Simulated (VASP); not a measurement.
# H14CO8 in VASP: notebook, part 2 of 2

VASP 6.6.1.

**3. Single point, PBE**

File INCAR:

```
PREC = Accurate ; ENCUT = 520
EDIFF = 1E-6 ; ISMEAR = -1
SIGMA = 0.02 ; LREAL = Auto
LASPH = True ; NELM = 60
ALGO = Normal ; ISIF = 2
LWAVE = False ; LCHARG = False
GGA = PE ; NBANDS = 50
```

File KPOINTS:

```
Automatic mesh
0
Gamma
  1 1 1
```

File POSCAR:

```
H14CO8
1.0
    6.0248970000      0.0000000000      0.0000000000
    0.0000000000      6.0248970000      0.0000000000
    0.0000000000      0.0000000000      6.0248970000
O H C
8 14 1
Direct
    0.1656791809      0.5485902913      0.8734423178
    0.2579795140      0.9094761288      0.2770669772
    0.7508676082      0.6483596317      0.6590652089
    1.0682838229      0.3432755780      0.2599380537
    0.8895919714      0.2298462530      0.6565423442
    0.4412191611     -0.0847317390      0.6566087354
    0.6304506119      0.6183010266      0.0567312603
    0.8346366751      0.9442983009      0.0211621875
    0.2289167765      0.4000400339      0.8740564362
    0.0080499301      0.5204072368      0.8456244148
    0.1929659544      1.0364990472      0.2219457030
    0.2513569942      0.8142379861      0.1500108633
    0.6116785067      0.7448260111      0.6295875266
    0.7469671266      0.4999421567      0.5997778883
    1.1190564752      0.4894025574      0.2224768324
    0.9392359737      0.3051670427      0.1717373758
    0.8626537516      0.0958024677      0.7329917839
    0.9820748803      0.2040532809      0.5240089582
    0.3620808787     -0.0544573625      0.5141000751
    0.3261300567     -0.1751233258      0.7234480523
    0.6547165869      0.6145001317     -0.1073545324
    0.7438301435      0.8029348883      0.3206859802
    0.7408757361      0.8021713898      0.1316039096
```

Potentials or basis: VASP PAW PBE potentials, release 64 (O, H, C).

The run is started by

```console
cat potpaw_PBE.64/O/POTCAR potpaw_PBE.64/H/POTCAR potpaw_PBE.64/C/POTCAR > POTCAR
mpirun -np 1 vasp_gam > vasp.out
```

It took 20 s on 1 thread of Intel Xeon Platinum 8488C (Sapphire Rapids), shared host; peak memory 0.31 GiB.

It converged, with:

| Item | Value |
| --- | --- |
| Free energy | -116.8409 eV |
| Pressure | 3.8 GPa |
| Largest force | 3.480 eV/Å |
| Band gap on the k mesh | 5.03 eV, direct |

Forces on the atoms (eV/Å):
```
O    0.252  0.436  0.221
O    0.872 -1.897  0.807
O   -0.150  0.644  0.080
O   -0.024 -1.344  0.814
O    0.491  1.227 -1.031
O   -0.661  0.565 -0.126
O    0.583  1.513  1.738
O   -0.124  0.013 -0.086
H    0.106  0.057 -0.064
H    0.156  0.198 -0.519
H   -1.382  3.098 -0.775
H    0.272 -1.010 -0.556
H    0.462 -0.200 -0.144
H   -0.158 -0.739 -0.424
H   -0.018  0.423 -0.446
H   -0.149  0.275 -0.261
H   -0.337 -1.547  0.787
H   -0.274  0.207  0.403
H    0.686 -0.078 -0.177
H   -0.359 -0.571  0.746
H    0.395 -0.057 -1.267
H   -0.041 -0.057 -0.674
C   -0.598 -1.155  0.951
```

Stress tensor (GPa, compression positive):
```
 2.28 -1.93  0.21
-1.93  3.47 -1.68
 0.21 -1.68  5.78
```

Levels at points of the mesh, in eV from the valence-band top:
```csv
k point,band 29,band 30,band 31,band 32,band 33,band 34,band 35,band 36,band 37,band 38
"(0.00, 0.00, 0.00)",-0.59,-0.55,-0.45,-0.19,0.00,5.03,5.26,8.22,8.46,8.53
```

Caveat: the standard files for N, O and F lose accuracy on very short bonds.

**4. Single point, PBE**

File INCAR:

```
SYSTEM = H14CO8
PREC = Accurate
ENCUT = 520
EDIFF = 1E-6
ISMEAR = -1
SIGMA = 0.02
LREAL = Auto
LASPH = .TRUE.
NELM = 60
ALGO = Normal
ISIF = 2
LWAVE = .FALSE.
LCHARG = .FALSE.
GGA = PE
NBANDS = 50
```

File KPOINTS:

```
Automatic mesh
0
G
  1 1 1
  0 0 0
```

File POSCAR:

```
H14CO8
1.0
    6.0248970000      0.0000000000      0.0000000000
    0.0000000000      6.0248970000      0.0000000000
    0.0000000000      0.0000000000      6.0248970000
O H C
8 14 1
Direct
    0.1644343463      0.5600427692      0.8757162156
    0.2590251750      0.9147542273      0.2711581625
    0.7595150589      0.6605590104      0.6584842861
    1.0802342347      0.3262296434      0.2595895000
    0.8797992729      0.2345600265      0.6606917927
    0.4410863787     -0.0912048787      0.6577041898
    0.6311145236      0.6227492354      0.0573619765
    0.8293751744      0.9287959612      0.0207804382
    0.2267756611      0.4084717133      0.8798158707
    0.0102740346      0.5180005567      0.8318980391
    0.1699780096      1.0385405759      0.2246345456
    0.2711747603      0.8011257288      0.1647331066
    0.6206413155      0.7560461200      0.6280273339
    0.7749012141      0.5307310648      0.5670968317
    1.1232059237      0.4724894052      0.2034059669
    0.9415098715      0.2882704883      0.1840695368
    0.8378400494      0.1056117640      0.7465023883
    0.9964319722      0.2007503199      0.5306480758
    0.3813675155     -0.0091785801      0.5199590964
    0.3068932133     -0.1744262184      0.7229003251
    0.6664014339      0.6244754060     -0.1239689243
    0.7329087950      0.8082627803      0.3294662133
    0.7229501185      0.8001464589      0.1347574905
```

Potentials or basis: VASP PAW PBE potentials, release 64 (O, H, C).

The run is started by

```console
cat potpaw_PBE.64/O/POTCAR potpaw_PBE.64/H/POTCAR potpaw_PBE.64/C/POTCAR > POTCAR
mpirun -np 1 vasp_gam > vasp.out
```

OUTCAR:

```text
SYSTEM = H14CO8
   PREC = Accurate
   ENCUT = 520
   EDIFF = 1E-6
   ISMEAR = -1
   LREAL = Auto
   LASPH = .TRUE.
   NELM = 60
   ISIF = 2
   GGA = PE

 ion  position               nearest neighbor table
   1  0.164  0.560  0.876-   9 0.99  10 1.00
   2  0.259  0.915  0.271-  12 0.94  11 0.96
   3  0.760  0.661  0.658-  14 0.96  13 1.03
   4  0.080  0.326  0.260-  16 0.98  15 0.98
   5  0.880  0.235  0.661-  17 0.97  18 1.07
   6  0.441  0.909  0.658-  20 1.03  19 1.03
[... 281 lines left out ...]
  -------------------------------------------------------------------------------------
  Total        1.0418963      3.8011074      0.0842966     -0.9630998      0.5668244      3.1430168
  in kB        7.6328407     27.8465783      0.6175494     -7.0555847      4.1525057     23.0254647
  external PRESSURE =      12.0323228 kB  Pullay stress =       0.0000000 kB

 VOLUME and BASIS-vectors are now :
 -----------------------------------------------------------------------------
  energy-cutoff  :      520.00
  volume of cell :      218.70
      direct lattice vectors                 reciprocal lattice vectors
     6.024897000  0.000000000  0.000000000     0.165977941  0.000000000  0.000000000
     0.000000000  6.024897000  0.000000000     0.000000000  0.165977941  0.000000000
     0.000000000  0.000000000  6.024897000     0.000000000  0.000000000  0.165977941

 POSITION                                       TOTAL-FORCE (eV/Angst)
 -----------------------------------------------------------------------------------
      0.99070      3.37420      5.27610        -0.360883     -0.906854      0.098642
      1.56060      5.51130      1.63370         0.432953      0.667361      1.749343
      4.57600      3.97980      3.96730        -0.126264      0.614876      0.528787
      0.48340      1.96550      1.56400        -0.392319     -0.301533      0.266104
      5.30070      1.41320      3.98060         2.074781      0.222437     -2.407139
      2.65750      5.47540      3.96260        -2.214534      0.668274      0.047891
[... 15 lines left out ...]
      4.41570      4.86970      1.98500        -0.403627     -0.077798     -1.377860
      4.35570      4.82080      0.81190         1.158925     -0.301168      2.039524
 -----------------------------------------------------------------------------------
    total drift:                                0.004472     -0.009679     -0.002209

  FREE ENERGIE OF THE ION-ELECTRON SYSTEM (eV)
  ---------------------------------------------------
  free  energy   TOTEN  =      -116.4930119492 eV

  energy  without entropy=     -116.4930119492  energy(sigma->0) =     -116.49301195
```

stdout:

```text
POSCAR found type information on POSCAR O H C
 POSCAR found :  3 types and      23 ions
 scaLAPACK will be used
 LDA part: xc-table for (Slater+PW92), standard interpolation
 POSCAR, INCAR and KPOINTS ok, starting setup
 FFT: planning ... GRIDC
 FFT: planning ... GRID_SOFT
 FFT: planning ... GRID
 WAVECAR not read
 entering main loop
```

It took 19 s on 1 thread of Intel Xeon Platinum 8488C (Sapphire Rapids), shared host; peak memory 0.3 GiB.

Results:

```yaml
Free_energy: -116.4930 eV
Pressure: 1.2 GPa
Largest_force: 3.320 eV/Å
Band_gap_on_the_k_mesh: 4.58 eV, direct
```

Forces on the atoms (eV/Å):
```
O   -0.361 -0.907  0.099
O    0.433  0.667  1.749
O   -0.126  0.615  0.529
O   -0.392 -0.302  0.266
O    2.075  0.222 -2.407
O   -2.215  0.668  0.048
O   -0.938 -0.835 -0.937
O    0.414  1.734 -0.259
H    0.295  0.630 -0.070
H    0.561  0.641 -0.177
H   -0.300  0.377 -0.786
H   -0.102 -0.869 -1.390
H    0.035  0.053 -0.322
H   -0.306 -0.819 -0.246
H   -0.082 -0.210 -0.161
H    0.035  0.144 -0.079
H    0.170 -0.726  0.094
H   -2.198  0.447  2.449
H    0.586 -1.517  1.114
H    1.378  0.663 -0.832
H    0.283 -0.298  0.659
H   -0.404 -0.078 -1.378
C    1.159 -0.301  2.040
```

Stress tensor (GPa, compression positive):
```
 0.76 -0.71  2.30
-0.71  2.78  0.42
 2.30  0.42  0.06
```

Levels at points of the mesh, in eV from the valence-band top:
```
           k point  band 30  band 31  band 32  band 33  band 34  band 35  band 36  band 37
(0.00, 0.00, 0.00)    -0.92    -0.71    -0.54     0.00     4.58     5.39     7.61     8.10
```

Caveat: the standard files for N, O and F lose accuracy on very short bonds.
